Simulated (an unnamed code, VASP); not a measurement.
**Ga3P3H8 (GaP wire along [110], 6 atoms a period, H-terminated) in two plane-wave programs**

Wanted: the spread between two codes on one cell, functional and k mesh. The cell is taken from a series of runs on this material, whose earlier steps may have relaxed, scaled, displaced or heated it; both programs get it as it stands.

Method: plane waves, with VASP 6.6.1 beside it; PBE, r2SCAN and PBE, spin-orbit coupling, in the unnamed code.

## 1. Starting point

The cell holds 14 atoms: 8 H, 3 Ga and 3 P. Its edges and angles: a = 12.670 Å, b = 13.276 Å, c = 4.142 Å, α = 90.0°, β = 90.0°, γ = 90.0°. Vacuum lies along a and b. The structure's axis is c.

Structure file:

```xyz
14
Lattice="12.6700 0.0000 0.0000 0.0000 13.2760 0.0000 0.0000 0.0000 4.1424" Properties=species:S:1:pos:R:3
H     4.6397    3.3093    0.0000
H     9.2601    6.6381    0.7391
H     3.4848    6.6381    1.0594
H     7.6870    9.6435    2.0712
H     7.6870    3.6328    2.0712
H     3.4848    6.6381    3.0830
H     9.2601    6.6381    3.4033
H     4.6397    9.9670    0.0000
Ga    5.6253    4.5225    0.0000
Ga    8.4902    6.6381    2.0712
Ga    5.6253    8.7538    0.0000
P     6.8862    8.4644    2.0712
P     6.8862    4.8119    2.0712
P     4.4298    6.6381    0.0000
```

## 2. VASP: single point, PBE

A single point takes one fixed geometry, so differences don't come from the geometry; what else differs is listed under the comparison.

Lines of VASP's logs that name or quote its potential files are left out.

Input file INCAR:

```
SYSTEM = Ga3P3H8
PREC = Accurate
ENCUT = 400
EDIFF = 1E-06
NELM = 120
ISMEAR = -1
SIGMA = 0.05
LREAL = .FALSE.
ALGO = Normal
GGA = PE
NBANDS = 45
LORBIT = 11
LWAVE = .FALSE.
LCHARG = .FALSE.
ISIF = 2
LASPH = .TRUE.
GGA_COMPAT = .FALSE.
EFERMI = MIDGAP
KPAR = 4
```

Input file POSCAR:

```
Ga3P3H8
1.0
   12.6700000000      0.0000000000      0.0000000000
    0.0000000000     13.2760000000      0.0000000000
    0.0000000000      0.0000000000      4.1424050139
H Ga P
8 3 3
Direct
    0.3661980050      0.2492682840      0.0000000000
    0.7308663640      0.5000108300      0.1784168430
    0.2750402990      0.5000108300      0.2557415390
    0.6067056050      0.7263852070      0.5000000000
    0.6067056050      0.2736364530      0.5000000000
    0.2750402990      0.5000108300      0.7442584610
    0.7308663640      0.5000108300      0.8215831570
    0.3661980050      0.7507533760      0.0000000000
    0.4439824740      0.3406541840      0.0000000000
    0.6701055160      0.5000108300      0.5000000000
    0.4439824740      0.6593674760      0.0000000000
    0.5435071720      0.6375688200      0.5000000000
    0.5435071720      0.3624528400      0.5000000000
    0.3496271150      0.5000108300      0.0000000000
```

Input file KPOINTS:

```
Automatic mesh
0
Gamma
1 1 20
0 0 0
```

Potentials, in the order of the species: H, Ga_d and P (PBE family, release 64).

Started as:

```bash
$ mpirun -np 4 vasp_std
```

Numbers of over 12 decimals in the logs are rounded to 6 here.

The log of the run:

```text
[banner, memory and clock lines left out]
running    4 mpi-ranks, on    1 nodes
 distrk:  each k-point on    1 cores,    4 groups
 distr:  one band on    1 cores,    1 groups

 POSCAR found type information on POSCAR H GaP
 POSCAR found :  3 types and      14 ions
 LDA part: xc-table for (Slater+PW92), standard interpolation
 POSCAR, INCAR and KPOINTS ok, starting setup
 FFT: planning ... GRIDC
 FFT: planning ... GRID_SOFT
 FFT: planning ... GRID
 WAVECAR not read
 entering main loop
       N       E                     dE             d eps       ncg     rms          rms(c)
DAV:   1     0.332362887786E+03    0.33236E+03   -0.21939E+04  1166   0.940E+02
DAV:   2    -0.128880786962E+02   -0.34525E+03   -0.33272E+03  1324   0.236E+02
DAV:   3    -0.530826136800E+02   -0.40195E+02   -0.39948E+02  1182   0.883E+01
DAV:   4    -0.550305762703E+02   -0.19480E+01   -0.19439E+01  1484   0.223E+01
DAV:   5    -0.550576559337E+02   -0.27080E-01   -0.27068E-01  1396   0.241E+00    0.120E+01
DAV:   6    -0.528297558650E+02    0.22279E+01   -0.15381E+00  1404   0.130E+01    0.687E+00
DAV:   7    -0.520038925060E+02    0.82586E+00   -0.31574E+00  1207   0.777E+00    0.157E+00
DAV:   8    -0.519805452369E+02    0.23347E-01   -0.60034E-01  1300   0.548E+00    0.102E+00
DAV:   9    -0.519666408565E+02    0.13904E-01   -0.60641E-02  1375   0.201E+00    0.402E-01
DAV:  10    -0.519636746899E+02    0.29662E-02   -0.13786E-02  1372   0.942E-01    0.157E-01
DAV:  11    -0.519617950427E+02    0.18796E-02   -0.44276E-03  1332   0.277E-01    0.152E-01
DAV:  12    -0.519647892047E+02   -0.29942E-02   -0.14777E-03  1232   0.150E-01    0.538E-02
DAV:  13    -0.519654244370E+02   -0.63523E-03   -0.99823E-04  1220   0.169E-01    0.367E-02
DAV:  14    -0.519660018405E+02   -0.57740E-03   -0.17575E-04  1223   0.686E-02    0.231E-02
DAV:  15    -0.519667048086E+02   -0.70297E-03   -0.23927E-04  1107   0.491E-02    0.165E-02
DAV:  16    -0.519671657774E+02   -0.46097E-03   -0.39729E-05  1292   0.330E-02    0.872E-03
DAV:  17    -0.519678097674E+02   -0.64399E-03   -0.68857E-05  1138   0.245E-02    0.796E-03
DAV:  18    -0.519679652348E+02   -0.15547E-03   -0.94745E-06  1159   0.107E-02    0.355E-03
DAV:  19    -0.519680693962E+02   -0.10416E-03   -0.11065E-05  1019   0.740E-03    0.171E-03
DAV:  20    -0.519680861632E+02   -0.16767E-04   -0.14220E-06  1143   0.338E-03    0.856E-04
DAV:  21    -0.519680906393E+02   -0.44761E-05   -0.58830E-07   977   0.216E-03    0.449E-04
DAV:  22    -0.519680913151E+02   -0.67578E-06   -0.75248E-08   988   0.138E-03
   1 F= -.51968091E+02 E0= -.51968091E+02  d E =-.942972E-06
```

Parts of OUTCAR (step 2):

```text
ion  position               nearest neighbor table
   1  0.366  0.249  0.000-   9 1.56
   2  0.731  0.500  0.178-  10 1.54
   3  0.275  0.500  0.256-  14 1.42
   4  0.607  0.726  0.500-  12 1.43
   5  0.607  0.274  0.500-  13 1.43
   6  0.275  0.500  0.744-  14 1.42
   7  0.731  0.500  0.822-  10 1.54
   8  0.366  0.751  0.000-  11 1.56
   9  0.444  0.341  0.000-   1 1.56  14 2.43  13 2.44  13 2.44
  10  0.670  0.500  0.500-   2 1.54   7 1.54  12 2.43  13 2.43
  11  0.444  0.659  0.000-   8 1.56  14 2.43  12 2.44  12 2.44
  12  0.544  0.638  0.500-   4 1.43  10 2.43  11 2.44  11 2.44
  13  0.544  0.362  0.500-   5 1.43  10 2.43   9 2.44   9 2.44
  14  0.350  0.500  0.000-   3 1.42   6 1.42   9 2.43  11 2.43

  LATTYP: Found a simple orthorhombic cell.
 ALAT       =     4.1424050139
 B/A-ratio  =     3.0586096621
 C/A-ratio  =     3.2049014897

 Subroutine GETGRP returns: Found  4 space group operations
 (whereof  2 operations were pure point group operations)

The static configuration has the point symmetry C_1h.
 The point group associated with its full space group is C_2v.

 Found     11 irreducible k-points:

   k-points           NKPTS =     11   k-points in BZ     NKDIM =     11   number of bands    NBANDS=     45

   dimension x,y,z NGX =    84 NGY =   90 NGZ =   28
   dimension x,y,z NGXF=   168 NGYF=  180 NGZF=   56

   ENCUT  =  400.0 eV  29.40 Ry    5.42 a.u.  20.66 21.65  6.76*2*pi/ulx,y,z

   NELECT =      62.0000    total number of electrons

 k-points in reciprocal lattice and weights: Automatic mesh
   0.00000000  0.00000000  0.00000000       0.050
   0.00000000  0.00000000  0.05000000       0.100
   0.00000000  0.00000000  0.10000000       0.100
   0.00000000  0.00000000  0.15000000       0.100
   0.00000000  0.00000000  0.20000000       0.100
   0.00000000  0.00000000  0.25000000       0.100
   0.00000000  0.00000000  0.30000000       0.100
   0.00000000  0.00000000  0.35000000       0.100
   0.00000000  0.00000000  0.40000000       0.100
   0.00000000  0.00000000  0.45000000       0.100
   0.00000000  0.00000000  0.50000000       0.050

 average (electrostatic) potential at core
       1 -38.6356       2 -38.0330       3 -41.0659       4 -40.4125       5 -40.4125
       6 -41.0659       7 -38.0330       8 -38.6356       9 -72.9236      10 -71.7893
      11 -72.9236      12 -91.1693      13 -91.1693      14 -91.8591

 E-fermi :  -1.9283

 k-point     1 :       0.0000    0.0000    0.0000
  band No.  band energies     occupation
    ...
     27      -4.8297      2.00000
     28      -4.6134      2.00000
     29      -4.5280      2.00000
     30      -4.4179      2.00000
     31      -2.5349      1.99999
     32      -1.3189      0.00001
     33      -1.2461      0.00000
     34      -0.1208      0.00000
     35       0.2159      0.00000
     36       1.0111      0.00000
    ...

 k-point     2 :       0.0000    0.0000    0.0500
  band No.  band energies     occupation
    ...
     27      -4.9070      2.00000
     28      -4.6328      2.00000
     29      -4.6257      2.00000
     30      -4.4197      2.00000
     31      -2.6334      2.00000
     32      -1.1681      0.00000
     33      -1.1023      0.00000
     34      -0.0676      0.00000
     35       0.2200      0.00000
     36       1.0301      0.00000
    ...

 k-point     3 :       0.0000    0.0000    0.1000
  band No.  band energies     occupation
    ...
     27      -5.0903      2.00000
     28      -4.8549      2.00000
     29      -4.7053      2.00000
     30      -4.4335      2.00000
     31      -2.8704      2.00000
     32      -0.7821      0.00000
     33      -0.7253      0.00000
     34       0.0839      0.00000
     35       0.2236      0.00000
     36       0.9197      0.00000
    ...

  Total       -0.6508239     -0.4976447     -0.6062028      0.0000000      0.0000000      0.0000000
  in kB       -1.4965033     -1.1442834     -1.3939016      0.0000000      0.0000000      0.0000000
  external PRESSURE =      -1.3448961 kB  Pullay stress =       0.0000000 kB

  energy-cutoff  :      400.00
  volume of cell :      696.78
      direct lattice vectors                 reciprocal lattice vectors
    12.670000000  0.000000000  0.000000000     0.078926598  0.000000000  0.000000000
     0.000000000 13.276000000  0.000000000     0.000000000  0.075323893  0.000000000
     0.000000000  0.000000000  4.142405014     0.000000000  0.000000000  0.241405656

 POSITION                                       TOTAL-FORCE (eV/Angst)
 -----------------------------------------------------------------------------------
      4.63973      3.30929      0.00000         0.001251      0.002554      0.000000
      9.26008      6.63814      0.73907        -0.003318      0.000000      0.022894
      3.48476      6.63814      1.05939         0.012592     -0.000000     -0.016041
      7.68696      9.64349      2.07120        -0.019732     -0.013819      0.000000
      7.68696      3.63280      2.07120        -0.019732      0.013819      0.000000
      3.48476      6.63814      3.08302         0.012592     -0.000000      0.016041
      9.26008      6.63814      3.40333        -0.003318      0.000000     -0.022894
      4.63973      9.96700      0.00000         0.001251     -0.002554      0.000000
      5.62526      4.52252      0.00000        -0.000934     -0.021796      0.000000
      8.49024      6.63814      2.07120         0.021729      0.000000      0.000000
      5.62526      8.75376      0.00000        -0.000934      0.021796      0.000000
      6.88624      8.46436      2.07120         0.016468      0.024407      0.000000
      6.88624      4.81192      2.07120         0.016468     -0.024407      0.000000
      4.42978      6.63814      0.00000        -0.034382      0.000000      0.000000
 -----------------------------------------------------------------------------------
    total drift:                               -0.002448      0.000000     -0.000015

  FREE ENERGIE OF THE ION-ELECTRON SYSTEM (eV)
  ---------------------------------------------------
  free  energy   TOTEN  =       -51.9680913151 eV

  energy  without entropy=      -51.9680903721  energy(sigma->0) =      -51.96809084

 total charge
# of ion       s       p       d       tot
------------------------------------------
    1        0.533   0.009   0.000   0.542
    2        0.547   0.014   0.000   0.561
    3        0.568   0.023   0.000   0.591
    4        0.561   0.023   0.000   0.584
    5        0.561   0.023   0.000   0.584
    6        0.568   0.023   0.000   0.591
    7        0.547   0.014   0.000   0.561
    8        0.533   0.009   0.000   0.542
    9        0.864   0.834   9.994  11.692
   10        0.910   0.947   9.997  11.854
   11        0.864   0.834   9.994  11.692
   12        1.013   1.519   0.000   2.532
   13        1.013   1.519   0.000   2.532
   14        1.012   1.567   0.000   2.579
--------------------------------------------------
tot         10.093   7.359  29.984  47.437

[... 3 further parts left out ...]
```

## 3. The unnamed code: single point, PBE

The unnamed code runs on its PAW soft_1 files.

The same cell, functional, mesh and smearing now go to the unnamed code, which takes its cutoff from its data sets.

Input file input.yaml:

```yaml
crystal:
  lattice:
    - [12.67, 0.0, 0.0]
    - [0.0, 13.276, 0.0]
    - [0.0, 0.0, 4.1424050139]
  atoms:
    - { symbol: H, position: [0.366198005, 0.249268284, 0.0] }
    - { symbol: Ga, position: [0.443982474, 0.340654184, 0.0] }
    - { symbol: H, position: [0.730866364, 0.50001083, 0.178416843] }
    - { symbol: H, position: [0.275040299, 0.50001083, 0.255741539] }
    - { symbol: P, position: [0.543507172, 0.63756882, 0.5] }
    - { symbol: P, position: [0.543507172, 0.36245284, 0.5] }
    - { symbol: H, position: [0.606705605, 0.726385207, 0.5] }
    - { symbol: H, position: [0.606705605, 0.273636453, 0.5] }
    - { symbol: Ga, position: [0.670105516, 0.50001083, 0.5] }
    - { symbol: H, position: [0.275040299, 0.50001083, 0.744258461] }
    - { symbol: H, position: [0.730866364, 0.50001083, 0.821583157] }
    - { symbol: P, position: [0.349627115, 0.50001083, 0.0] }
    - { symbol: H, position: [0.366198005, 0.750753376, 0.0] }
    - { symbol: Ga, position: [0.443982474, 0.659367476, 0.0] }
kpoints:
  mp_grid: { grid: [1, 1, 20] }
  band_path: { path: ["Γ", Z], npoints: 90 }
scf:
  occupations: { method: fermi_dirac, width: 0.05 }
hamiltonian:
  xc: pbe
  pseudopotentials: { kind: paw, paw: { folder: soft_1 } }
output:
  dos: { e_range: [-5, 4] }
  write_potential: true
  write_density: true
  volumetric_format: npy
```

Started as:

```bash
$ dft run input.yaml --threads 4 --pin off --max-ram 16384MiB --backend cpu --events-out ev --progress --plain --runs-dir out
```

The log of the run:

```text
Engine: dft, aarch64-unknown-linux-gnu
Pseudopotentials: kind: paw
Pseudopotential: H, paw, valence charge 1, recommended cutoff 420 eV (normal), soft_1/H.paw
Pseudopotential: Ga, paw, valence charge 13, recommended cutoff 420 eV (normal), soft_1/Ga.paw
Pseudopotential: P, paw, valence charge 5, recommended cutoff 420 eV (normal), soft_1/P.paw
Functional definition: PBE
  parameter kappa = 0.804
  parameter beta = 0.066725
  exchange = pbe_x(kappa = kappa, mu = beta*pi^2/3)
  correlation = pbe_c(beta = beta)
Crystal: 14 atoms, lattice volume = 696.781 Å³
Basis set: ecut = 420 eV, 13587 PW (Γ)
Bands: 45, of which v1, the nominal top of the filled ones, is band 31 counted from 1 (30 counted from 0)
Symmetry: 4 space group operations
Space group: Pmm2 (ITA 25), of the structure as read, at distance tolerance 8.9e-5 Å
k-points: 11 of 20
Non-local potential: H, projectors of the file, l = 0: 2, l = 1: 1
Non-local potential: Ga, projectors of the file, l = 0: 2, l = 1: 2, l = 2: 3, l = 3: 1
Non-local potential: P, projectors of the file, l = 0: 2, l = 1: 2, l = 2: 1
PAW form: soft (Blöchl's): semilocal exchange-correlation on the pseudo side does not see the compensation charge
PAW one-centre angular grid: H, 110 points (default); XC on 64 Gauss nodes
PAW one-centre angular grid: Ga, 590 points (default); XC on 64 Gauss nodes
PAW one-centre angular grid: P, 110 points (default); XC on 64 Gauss nodes
Initial density: superposition of atomic densities (neutral atoms: chi_scale 0, normalization atom)
Initial wavefunctions: pseudopotential atomic-orbital guess
Functional: x = pbe(κ = 0.804, μ = 0.219515), c = pbe(β = 0.066725)
SCF iter   1: F=—  HF=-13746.095502 eV  |F-HF|=—  |Δ(HF+E_count)|=         —  Δρ=3.62e-2  dr2=8.80e0  ethr=3.10e-3  ⟨swp⟩=9.8  Hψ=2705  notcnv=0  defer=6
preconditioner: auto → Resta (q_TF=auto, 1.823 Å⁻¹)  ε∞=1.6  [insulator: Δε(μ)=2.989 eV  Ē_g=13.972 eV  σ=0.050 eV  W_gap=1.00  n_scr=70 (ndim 8)  ℏωp=11.1 eV  f_vac=0.612  D(μ)=0.00/eV (n_scr^D=0)  ε∞_Penn≈1.6  vacuum switching on, ρ_ref=1.4e-2 e/Å³]
SCF iter   2: F=—  HF=-13743.587634 eV  |F-HF|=—  |Δ(HF+E_count)|=    2.51e0  Δρ=1.54e-2  dr2=1.44e0  ethr=3.10e-3  ⟨swp⟩=4.0  Hψ=1185  notcnv=0  defer=85
SCF iter   3: F=—  HF=-13743.232842 eV  |F-HF|=—  |Δ(HF+E_count)|=   3.55e-1  Δρ=3.51e-3  dr2=1.43e-1  ethr=2.32e-3  ⟨swp⟩=4.4  Hψ=1044  notcnv=0  defer=82
SCF iter   4: F=—  HF=-13743.174359 eV  |F-HF|=—  |Δ(HF+E_count)|=   5.85e-2  Δρ=1.37e-3  dr2=8.78e-3  ethr=2.30e-4  ⟨swp⟩=3.8  Hψ=930  notcnv=0  defer=88
SCF iter   5: F=—  HF=-13743.174513 eV  |F-HF|=—  |Δ(HF+E_count)|=   1.54e-4  Δρ=3.89e-4  dr2=6.53e-4  ethr=1.42e-5  ⟨swp⟩=2.3  Hψ=879  notcnv=0  defer=84
SCF iter   6: F=—  HF=-13743.174963 eV  |F-HF|=—  |Δ(HF+E_count)|=   4.50e-4  Δρ=1.24e-4  dr2=1.25e-4  ethr=1.05e-6  ⟨swp⟩=2.0  Hψ=752  notcnv=0  defer=84
SCF iter   7: F=—  HF=-13743.174971 eV  |F-HF|=—  |Δ(HF+E_count)|=   8.29e-6  Δρ=3.21e-5  dr2=7.71e-6  ethr=2.02e-7  ⟨swp⟩=2.0  Hψ=752  notcnv=0  defer=84
SCF iter   8: F=—  HF=-13743.175006 eV  |F-HF|=—  |Δ(HF+E_count)|=   3.44e-5  Δρ=1.25e-5  dr2=8.71e-7  ethr=1.24e-8  ⟨swp⟩=2.0  Hψ=658  notcnv=0  defer=84
SCF iter   9: F=—  HF=-13743.175007 eV  |F-HF|=—  |Δ(HF+E_count)|=   1.22e-6  Δρ=3.83e-6  dr2=2.45e-7  ethr=1.61e-10  ⟨swp⟩=16.5  Hψ=2941  notcnv=0
SCF iter  10: F=-13743.175007 eV  HF=-13743.175007 eV  |F-HF|=1.09e-8  |Δ(HF+E_count)|=   1.90e-8  Δρ=1.19e-6  dr2=8.69e-9  ethr=1.61e-10  ⟨swp⟩=4.2  Hψ=1354  notcnv=0
SCF 1 converged in 10 iterations: F = -13743.175007 eV  dr2 = 8.69e-9
  greatest PAW one-centre occupation: 0.995 electrons in one spin orbital (limit 2), on the Ga atom at site 1 (counted from 0), in its partial waves of l = 2
NSCF: frozen V_eff on 91 k-points
WARN: The output density's exchange-correlation potential varies sharply where the density is thin. Do not read a vacuum level from v_tot or v_xc, or from such a field of the output density. On a cell that repeats whose density bears no net charge and no dipole along the vacuum's axis use v_es (v_loc + v_h of the components); under efield.dipole_correction with no amplitude use v_es + v_field, which holds any externa [...]
SCF converged after 10 iterations
Free energy (F): -13743.175007 eV
Harris-Foulkes:  -13743.175007 eV  (|F-HF|=1.09e-8)
Internal energy: -13743.175006 eV  (E = F + TS)
E sigma→0 (E₀):  -13743.175007 eV
Entropy (-TS):   -0.000001 eV (-0.000 meV/atom)
Fermi energy:    -1.471645 eV
--- Per-component energies (eV) ---
  E_band       = -740.631645
  E_kinetic    = 644.295055
  E_local      = -16478.637432  (includes V_loc(G=0)·N_el)
  E_nonlocal   = -177.479688
  E_hartree    = 8479.200100
  E_xc         = -476.800094
  E_vxc        = -438.275575  (∫ρ·V_xc dr)
  E_paw        = -7652.902156  (= ΣΔE_a)
  E_vpaw       = -1248.927233  (= ΣTr[D̂ρ^β])
  E_aug_tail   = -0.008406  (compensation charges beyond the density's cutoff)
  E_ewald      = 1919.157613
  E_smearing   = -0.000001  (= −TS)
  E_closure    = -0.000000  (closes the sum)
  Σ components = -13743.175007   (vs F -13743.175007, Δ=0.00e0)
--- Band table (eV; the first three rows and the last of 11) ---
  k-point 0: bands = [... 27 lower, -4.1589, -4.0712, -3.9628, -2.0832, -0.8573, -0.7842, 0.3187, 0.6679, ... 10 higher]
  k-point 1: bands = [... 27 lower, -4.1782, -4.1688, -3.9647, -2.1815, -0.7070, -0.6407, 0.3721, 0.6719, ... 10 higher]
  k-point 2: bands = [... 27 lower, -4.3981, -4.2507, -3.9783, -2.4186, -0.3221, -0.2645, 0.5245, 0.6751, ... 10 higher]
  k-point 10: bands = [... 27 lower, -4.8955, -4.6874, -4.4794, -3.9044, -0.1730, 0.9720, 1.1738, 1.1777, ... 10 higher]
```

The job ended after 57 s (4 threads of Arm Neoverse V1, shared host; peak memory 1.9 GiB).

The column dr2 measures how far the density is from self-consistency, as an energy; F and HF (Harris–Foulkes) agree once it is small.

## 4. Differences

Known differences besides the potentials themselves: the cutoff is 420 eV in the unnamed code and 400 eV in VASP. Total energies have different zeros and are not compared.

The two programs side by side:

| quantity | unnamed code | VASP | difference |
| --- | --- | --- | --- |
| gap on the k mesh (eV) | 1.226 | 1.216 | +0.010 |

A gap on the mesh is an upper bound, since the band edges may lie between its points.

(Part 1 of 2 ends here.)

[Lines on the potential files, build, host, timing and source positions are cut from VASP's logs without a mark.]

[Logs are printed without paths, hosts, clocks, repeated set-up lines and the standing remarks that a program may print on its own settings, such as how far it seeks lower states.]

[Hosts, paths, dates, database ids (printed as entryN), source tags and the programs' standing remarks are cut or masked in the printed files.]

[VASP runs that did not converge can be left out without a line of their own.]
